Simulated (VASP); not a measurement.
## A slab model of a few sheets of TiTe2

Aim: model a few sheets of TiTe2 by a slab and find how far its highest filled level lies below the vacuum.

Program: VASP 6.6.1. Level of theory: LDA, no spin polarisation; plane waves and PAW (Te, Ti). Results are calculated unless marked as measured.

## 1. Starting point

The cell holds 6 atoms: 4 Te and 2 Ti. Its edges and angles: a = 3.777 Å, b = 3.777 Å, c = 24.913 Å, α = 90.0°, β = 90.0°, γ = 120.0°. It derives from TiTe2. A few sheets cut from a layered arrangement of the crystal. Vacuum lies along c.

## 2. Surface relaxation

All atoms relax at the fixed cell.

INCAR

```
SYSTEM = TiTe2
PREC = Normal
ENCUT = 300
EDIFF = 1E-05
NELM = 120
ISMEAR = 0
SIGMA = 0.05
LREAL = .FALSE.
ALGO = Fast
GGA = CA
NBANDS = 22
LASPH = .TRUE.
LORBIT = 11
LWAVE = .FALSE.
LCHARG = .FALSE.
KPAR = 2
IBRION = 2
NSW = 40
ISIF = 2
EDIFFG = -0.03
POTIM = 0.4
MAXMIX = 40
IDIPOL = 3
LDIPOL = .TRUE.
DIPOL = 0.5 0.5 0.5
```

POSCAR

```
TiTe2
1.0
    3.7770000000      0.0000000000      0.0000000000
   -1.8885000000      3.2709779500      0.0000000000
    0.0000000000      0.0000000000     24.9133488000
Te Ti
4 2
Direct
    0.6666666670      0.3333333330      0.6989565690
    0.3333333330      0.6666666670      0.5618674600
    0.6666666670      0.3333333330      0.4381325400
    0.3333333330      0.6666666670      0.3010434310
    0.0000000000      0.0000000000      0.6304120140
    0.0000000000      0.0000000000      0.3695879860
```

KPOINTS

```
Automatic mesh
0
Gamma
9 9 1
0 0 0
```

The projector-augmented-wave data sets are Te and Ti (LDA family, release 64).

Run with:

```console
$ mpirun -np 2 vasp_std
```

Output:

```text
[banner, memory and clock lines left out]
running    2 mpi-ranks, on    1 nodes
 distrk:  each k-point on    1 cores,    2 groups
 distr:  one band on    1 cores,    1 groups

 POSCAR found type information on POSCAR TeTi
 POSCAR found :  2 types and       6 ions
 LDA part: xc-table for (Slater(with rela. corr.)+CA(PZ))
 , standard interpolation
 POSCAR, INCAR and KPOINTS ok, starting setup
 FFT: planning ... GRIDC
 FFT: planning ... GRID_SOFT
 FFT: planning ... GRID
 WAVECAR not read
 entering main loop
       N       E                     dE             d eps       ncg     rms          rms(c)
DAV:   1     0.175885753928E+03    0.17589E+03   -0.76649E+03   528   0.720E+02
DAV:   2    -0.171044438557E+02   -0.19299E+03   -0.18625E+03   722   0.191E+02
DAV:   3    -0.398004527643E+02   -0.22696E+02   -0.21857E+02   686   0.691E+01
DAV:   4    -0.408971121478E+02   -0.10967E+01   -0.10844E+01   780   0.165E+01
DAV:   5    -0.409247022501E+02   -0.27590E-01   -0.27512E-01   730   0.287E+00    0.191E+01
RMM:   6    -0.401197503318E+02    0.80495E+00   -0.65668E+01   575   0.426E+01    0.127E+01
RMM:   7    -0.370612230530E+02    0.30585E+01   -0.29948E+01   546   0.351E+01    0.109E+01
RMM:   8    -0.366879504120E+02    0.37327E+00   -0.73840E+00   535   0.136E+01    0.459E+00
RMM:   9    -0.361892370646E+02    0.49871E+00   -0.10915E+00   551   0.490E+00    0.185E+00
RMM:  10    -0.361409721195E+02    0.48265E-01   -0.74183E-01   580   0.359E+00    0.526E-01
RMM:  11    -0.361434925844E+02   -0.25205E-02   -0.83996E-02   580   0.117E+00    0.391E-01
RMM:  12    -0.361409398169E+02    0.25528E-02   -0.20662E-02   530   0.608E-01    0.241E-01
RMM:  13    -0.361412779157E+02   -0.33810E-03   -0.44315E-03   563   0.388E-01    0.909E-02
RMM:  14    -0.361414126969E+02   -0.13478E-03   -0.11401E-03   588   0.162E-01    0.489E-02
RMM:  15    -0.361415345356E+02   -0.12184E-03   -0.33384E-04   568   0.855E-02    0.294E-02
RMM:  16    -0.361416593143E+02   -0.12478E-03   -0.13690E-04   522   0.539E-02    0.247E-02
RMM:  17    -0.361416812728E+02   -0.21959E-04   -0.23100E-05   367   0.271E-02    0.150E-02
RMM:  18    -0.361417596462E+02   -0.78373E-04   -0.74925E-05   473   0.357E-02    0.138E-02
RMM:  19    -0.361417879581E+02   -0.28312E-04   -0.19795E-05   369   0.189E-02    0.124E-02
RMM:  20    -0.361418086167E+02   -0.20659E-04   -0.40376E-06   340   0.939E-03    0.998E-03
RMM:  21    -0.361418271898E+02   -0.18573E-04   -0.62638E-06   332   0.111E-02    0.163E-03
RMM:  22    -0.361418484925E+02   -0.21303E-04   -0.14873E-05   332   0.123E-02    0.992E-03
RMM:  23    -0.361418479064E+02    0.58601E-06   -0.15821E-06   277   0.796E-03
   1 F= -.36141848E+02 E0= -.36138933E+02  d E =-.361418E+02
 curvature:   0.00 expect dE= 0.000E+00 dE for cont linesearch  0.000E+00
 trial: gam= 0.00000 g(F)=  0.178E-01 g(S)=  0.000E+00 ort = 0.000E+00 (trialstep = 0.100E+01)
 search vector abs. value=  0.178E-01
 bond charge predicted
       N       E                     dE             d eps       ncg     rms          rms(c)
DAV:   1    -0.361554779399E+02   -0.13629E-01   -0.37519E-01   564   0.276E+00    0.293E-01
RMM:   2    -0.361563128890E+02   -0.83495E-03   -0.16727E-02   530   0.804E-01    0.328E-01
RMM:   3    -0.361588574592E+02   -0.25446E-02   -0.12954E-02   572   0.521E-01    0.310E-01
RMM:   4    -0.361575262009E+02    0.13313E-02   -0.17689E-03   536   0.297E-01    0.212E-01
RMM:   5    -0.361567115420E+02    0.81466E-03   -0.62936E-03   590   0.316E-01    0.575E-02
RMM:   6    -0.361567602469E+02   -0.48705E-04   -0.49726E-04   563   0.103E-01    0.927E-02
RMM:   7    -0.361568016443E+02   -0.41397E-04   -0.22373E-04   579   0.588E-02    0.986E-02
RMM:   8    -0.361567860029E+02    0.15641E-04   -0.15114E-05   345   0.203E-02    0.901E-02
RMM:   9    -0.361568098929E+02   -0.23890E-04   -0.86625E-04   746   0.973E-02    0.731E-02
RMM:  10    -0.361567898581E+02    0.20035E-04   -0.14787E-05   341   0.176E-02    0.558E-02
RMM:  11    -0.361567676521E+02    0.22206E-04   -0.24886E-05   352   0.182E-02    0.363E-02
RMM:  12    -0.361567575704E+02    0.10082E-04   -0.42918E-05   406   0.217E-02    0.150E-02
RMM:  13    -0.361567569111E+02    0.65934E-06   -0.12130E-05   278   0.157E-02
   2 F= -.36156757E+02 E0= -.36153899E+02  d E =-.149090E-01
[... from here on, the cycles between the ionic steps are left out ...]
   3 F= -.36169210E+02 E0= -.36166519E+02  d E =-.273625E-01
   4 F= -.36170608E+02 E0= -.36167925E+02  d E =-.139741E-02
   5 F= -.36171337E+02 E0= -.36168671E+02  d E =-.212636E-02
   6 F= -.36172553E+02 E0= -.36169911E+02  d E =-.121593E-02
   7 F= -.36176135E+02 E0= -.36173573E+02  d E =-.479854E-02
   8 F= -.36182491E+02 E0= -.36180076E+02  d E =-.111545E-01
   9 F= -.36191507E+02 E0= -.36189368E+02  d E =-.201707E-01
  10 F= -.36185192E+02 E0= -.36183047E+02  d E =-.138548E-01
  11 F= -.36193695E+02 E0= -.36191651E+02  d E =-.223579E-01
  12 F= -.36193820E+02 E0= -.36191798E+02  d E =-.224832E-01
  13 F= -.36191562E+02 E0= -.36189566E+02  d E =0.225774E-02
 trial-energy change:    0.002258  1 .order    0.002282   -0.001834    0.006399
 step:   1.7871(harm=  1.7871)  dis= 0.00278  next Energy=   -36.194024 (dE=-0.204E-03)
 bond charge predicted
       N       E                     dE             d eps       ncg     rms          rms(c)
DAV:   1    -0.361938239464E+02   -0.22629E-02   -0.22984E-01   528   0.230E+00    0.217E-01
RMM:   2    -0.361938922421E+02   -0.68296E-04   -0.57004E-03   528   0.468E-01    0.954E-02
RMM:   3    -0.361940038849E+02   -0.11164E-03   -0.11067E-03   561   0.169E-01    0.762E-02
RMM:   4    -0.361940219887E+02   -0.18104E-04   -0.20592E-04   575   0.784E-02    0.481E-02
RMM:   5    -0.361940227622E+02   -0.77344E-06   -0.35281E-05   387   0.317E-02
  14 F= -.36194023E+02 E0= -.36192019E+02  d E =-.202805E-03
 curvature:  -0.90 expect dE=-0.832E-05 dE for cont linesearch -0.412E-06
 trial: gam=-0.00568 g(F)=  0.921E-05 g(S)=  0.000E+00 ort = 0.103E-04 (trialstep = 0.678E+01)
 search vector abs. value=  0.910E-05
 reached required accuracy - stopping structural energy minimisation
```

Wall time 43 s (2 MPI ranks of Intel Xeon 6975P-C (Granite Rapids), shared host); peak memory 0.34 GiB.

The logs omit lines about the potential files and the build; timing stands in the text.

Parts of OUTCAR (step 2):

```text
ion  position               nearest neighbor table
   1  0.667  0.333  0.699-   5 2.77   5 2.77   5 2.77
   2  0.333  0.667  0.562-   5 2.77   5 2.77   5 2.77
   3  0.667  0.333  0.438-   6 2.77   6 2.77   6 2.77
   4  0.333  0.667  0.301-   6 2.77   6 2.77   6 2.77
   5  0.000  0.000  0.630-   2 2.77   2 2.77   2 2.77   1 2.77   1 2.77   1 2.77
   6  0.000  0.000  0.370-   3 2.77   3 2.77   3 2.77   4 2.77   4 2.77   4 2.77

  LATTYP: Found a hexagonal cell.
 ALAT       =     3.7770000000
 C/A-ratio  =     6.5960679905

 Subroutine GETGRP returns: Found 12 space group operations
 (whereof 12 operations were pure point group operations)

The static configuration has the point symmetry D_3d.

 Found     12 irreducible k-points:

   k-points           NKPTS =     12   k-points in BZ     NKDIM =     12   number of bands    NBANDS=     22

   dimension x,y,z NGX =    16 NGY =   16 NGZ =  108
   dimension x,y,z NGXF=    32 NGYF=   32 NGZF=  216

   ENCUT  =  300.0 eV  22.05 Ry    4.70 a.u.   5.33  5.33 35.18*2*pi/ulx,y,z

   NELECT =      32.0000    total number of electrons

 k-points in reciprocal lattice and weights: Automatic mesh
   0.00000000  0.00000000  0.00000000       0.012
   0.11111111  0.00000000  0.00000000       0.074
   0.22222222  0.00000000  0.00000000       0.074
   0.33333333  0.00000000  0.00000000       0.074
   0.44444444  0.00000000  0.00000000       0.074
   0.11111111  0.11111111  0.00000000       0.074
   0.22222222  0.11111111  0.00000000       0.148
   0.33333333  0.11111111  0.00000000       0.148
   0.44444444  0.11111111  0.00000000       0.074
   0.22222222  0.22222222  0.00000000       0.074
   0.33333333  0.22222222  0.00000000       0.148
   0.33333333  0.33333333  0.00000000       0.025

 dipolmoment           0.000000      0.000000     -0.000000 electrons x Angstroem

 average (electrostatic) potential at core
       1 -94.3330       2 -94.5430       3 -94.5430       4 -94.3330       5 -30.3982
       6 -30.3982

 E-fermi :   0.2975

 k-point     1 :       0.0000    0.0000    0.0000
  band No.  band energies     occupation
    ...
      8      -1.4315      2.00000
      9      -1.4219      2.00000
     10      -1.3729      2.00000
     11      -1.3729      2.00000
     12       0.0838      2.00000
     13       0.6590      0.00000
     14       0.6590      0.00000
     15       0.6687      0.00000
     16       0.6687      0.00000
     17       0.8325      0.00000
    ...

 k-point     2 :       0.1111    0.0000    0.0000
  band No.  band energies     occupation
    ...
     11      -0.8498      2.00000
     12      -0.2893      2.00000
     13      -0.0765      2.00000
     14       0.1978      1.99518
     15       0.2222      1.96665
     16       0.3285      0.38043
     17       0.7244      0.00000
     18       0.8733      0.00000
     19       1.4481      0.00000
     20       1.4926      0.00000
    ...

 k-point     3 :       0.2222    0.0000    0.0000
  band No.  band energies     occupation
    ...
     12      -1.2902      2.00000
     13      -0.7276      2.00000
     14      -0.2940      2.00000
     15      -0.1237      2.00000
     16       0.0093      2.00000
     17       0.5236      0.00000
     18       0.6686      0.00000
     19       1.5181      0.00000
     20       1.5997      0.00000
     21       1.7714      0.00000
    ...

  Total       -3.4597444     -3.4597444     -0.0322876      0.0000000      0.0000000      0.0000000
  in kB      -18.0093438    -18.0093438     -0.1680695      0.0000000      0.0000000      0.0000000
  external PRESSURE =     -12.0622524 kB  Pullay stress =       0.0000000 kB

  energy-cutoff  :      300.00
  volume of cell :      307.79
      direct lattice vectors                 reciprocal lattice vectors
     3.777000000  0.000000000  0.000000000     0.264760392  0.152859484  0.000000000
    -1.888500000  3.270977950  0.000000000     0.000000000  0.305718967  0.000000000
     0.000000000  0.000000000 24.913348800     0.000000000  0.000000000  0.040139124

 POSITION                                       TOTAL-FORCE (eV/Angst)
 -----------------------------------------------------------------------------------
      1.88850      1.09033     17.22788        -0.000000      0.000000     -0.008379
     -0.00000      2.18065     13.90566        -0.000000     -0.000000      0.006316
      1.88850      1.09033     11.00769         0.000000      0.000000     -0.006316
     -0.00000      2.18065      7.68547         0.000000      0.000000      0.008379
      0.00000      0.00000     15.55380         0.000000      0.000000      0.003033
      0.00000      0.00000      9.35955         0.000000      0.000000     -0.003033
 -----------------------------------------------------------------------------------
    total drift:                                0.000000      0.000000     -0.000000

  FREE ENERGIE OF THE ION-ELECTRON SYSTEM (eV)
  ---------------------------------------------------
  free  energy   TOTEN  =       -36.1940227622 eV

  energy  without entropy=      -36.1900150745  energy(sigma->0) =      -36.19201892

 reached required accuracy - stopping structural energy minimisation

 vacuum level on the upper side and lower side of the slab         5.567         5.567

 total charge
# of ion       s       p       d       tot
------------------------------------------
    1        1.389   2.010   0.036   3.435
    2        1.387   2.013   0.043   3.443
    3        1.387   2.013   0.043   3.443
    4        1.389   2.010   0.036   3.435
    5        0.404   0.603   2.431   3.438
    6        0.404   0.603   2.431   3.438
--------------------------------------------------
tot          6.361   9.252   5.019  20.631

[... 3 further parts left out ...]
```

CONTCAR:

```
TiTe2
   1.00000000000000
     3.7770000000000001    0.0000000000000000    0.0000000000000000
    -1.8885000000000001    3.2709779499999998    0.0000000000000000
     0.0000000000000000    0.0000000000000000   24.9133488000000014
  Te              Ti
     4     2
Direct
     0.6666666670000012    0.3333333329999988    0.6915118156277298
     0.3333333329999988    0.6666666670000012    0.5581610726329704
     0.6666666670000012    0.3333333329999988    0.4418389273670295
     0.3333333329999988    0.6666666670000012    0.3084881843722703
     0.0000000000000000    0.0000000000000000    0.6243157997375974
     0.0000000000000000    0.0000000000000000    0.3756842002624026
```

This run has no spin polarisation, so a moment on Ti, if there is one, isn't seen. The data set Ti keeps the semicore shell frozen, which is cheaper and a little less accurate. The run keeps the 12 symmetry operations of its start, so it cannot find a distortion of lower symmetry.

Relaxation path:

```csv
step,energy less that of the first step (eV),largest force (eV/Å)
1,0.0000,0.3339
2,-0.0149,0.2433
3,-0.0274,0.0949
4,-0.0288,0.0653
5,-0.0295,0.1118
6,-0.0307,0.1103
7,-0.0343,0.1056
8,-0.0406,0.0925
9,-0.0497,0.0632
10,-0.0433,0.1276
11,-0.0518,0.0439
12,-0.0520,0.0407
13,-0.0497,0.1487
14,-0.0522,0.0084
```

The atoms that moved most (Å):

```csv
atom,dx,dy,dz,length
Te1,0.000,0.000,-0.185,0.185
Te4,0.000,0.000,0.185,0.185
Ti5,0.000,0.000,-0.152,0.152
Ti6,0.000,0.000,0.152,0.152
Te3,0.000,0.000,0.092,0.092
Te2,0.000,0.000,-0.092,0.092
```

The relaxed structure:

```
Te Ti
1.0
     3.77700    0.00000    0.00000
    -1.88850    3.27098    0.00000
     0.00000    0.00000   24.91335
Te Ti
4 2
Cartesian
  1.8885 1.0903 17.2279
  0.0000 2.1807 13.9057
  1.8885 1.0903 11.0077
  0.0000 2.1807 7.6855
  0.0000 0.0000 15.5538
  0.0000 0.0000 9.3596
```

This step gave:

* electronic cycles: 125
* electrons: 32
* free energy (TOTEN): -36.19 eV
* energy at zero smearing: -36.19 eV
* Fermi energy: 0.2975 eV
* labelled metallic, from the levels on this mesh: yes
* dipole moment: 0, 0, 0 e·Å

The run ended after 14 ionic steps, 0.052 eV below its first step, once the forces on the free atoms met EDIFFG = -0.03.

Only the dipole across the slab is computed (IDIPOL = 3); zeros along the plane are no results.

(Part 1 of 3 ends here.)

[Lines on the potential files, build, host, timing and source positions are cut from VASP's logs without a mark.]

[Logs are printed without paths, hosts, clocks, repeated set-up lines and the standing remarks that a program may print on its own settings, such as how far it seeks lower states.]

[Hosts, paths, dates, database ids (printed as entryN), source tags and the programs' standing remarks are cut or masked in the printed files.]

[In band tables of VASP the shares of atoms and orbitals are scaled to a sum of 1 inside the atoms' spheres.]

[Runs that stopped without an error message from VASP are left out.]
